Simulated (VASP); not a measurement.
Input of a VASP 6.6.1 run:

File INCAR:

```
SYSTEM = KGaH6
  ALGO = Normal
  EDIFF = 1E-7
  ENCUT = 520
  GGA = PE
  ISIF = 2
  ISMEAR = 0
  LASPH = .TRUE.
  LCHARG = .FALSE.
  LREAL = .FALSE.
  LWAVE = .FALSE.
  NBANDS = 24
  NELM = 100
  PREC = Accurate
  SIGMA = 0.1
```

Contents of KPOINTS:

```
k-points
0
G
  8 8 8
  0 0 0
```

Contents of POSCAR:

```
KGaH6
1.0
    5.0599999521      0.0000000000      0.0000000000
    0.0000000000      5.0599999521      0.0000000000
    0.0000000000      0.0000000000      5.0599999521
K Ga H
1 1 6
Direct
    0.0000000000      0.0000000000      0.0000000000
    0.5000000000      0.5000000000      0.5000000000
    0.0000000000      0.5000000000      0.9230612452
    0.5000000000      0.0769387548      0.0000000000
    0.9230612452      0.0000000000      0.5000000000
    0.0000000000      0.5000000000      0.0769387548
    0.5000000000      0.9230612452      0.0000000000
    0.0769387548      0.0000000000      0.5000000000
```

Potentials or basis: VASP PAW PBE potentials, release 64 (K_sv, Ga_d, H).

Run with:

```sh
$ cat potpaw_PBE.64/K_sv/POTCAR potpaw_PBE.64/Ga_d/POTCAR potpaw_PBE.64/H/POTCAR > POTCAR
$ mpirun -np 1 vasp_std > vasp.out
```

Task: Predict the band gap on the k mesh.

Result: None (metal or under the smearing width).

Task: What does it give for the largest force?

Result: 0.006 eV/Å.

Task: What does it give for the pressure?

Result: -0.1 GPa.

Forces on the atoms (eV/Å):
```
K    0.000  0.000  0.000
Ga   0.000  0.000  0.000
H    0.000  0.000  0.006
H    0.000 -0.006  0.000
H    0.006  0.000  0.000
H    0.000  0.000 -0.006
H    0.000  0.006  0.000
H   -0.006  0.000  0.000
```

The PBE single point behind this (8 atoms in its input) took 54 s on one MPI rank of Intel Xeon 6975P-C (Granite Rapids). The host was shared with other jobs, which can slow a run.
